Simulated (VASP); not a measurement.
A periodic (001) film of AlAs (zinc blende) under uniaxial in-plane strain, normal axis and ions relaxed with PBEsol. Gaps from mBJ in VASP (PAW), over mesh and path in the film cell's folded zone.

```tsv
strain (%)	gap (eV)
-1	2.121
+1	2.080
```

Task: Take the line through the two rows and predict the gap at -2 %.

Result: The slope is -0.020 eV per cent, which gives 2.101 + (-0.020)(-2) = 2.14 eV. The run gave 2.03 eV, -0.11 eV from the line, so the dependence isn't linear over this range; another valley or band may have taken over.

The compound is AlAs in the zinc blende structure.
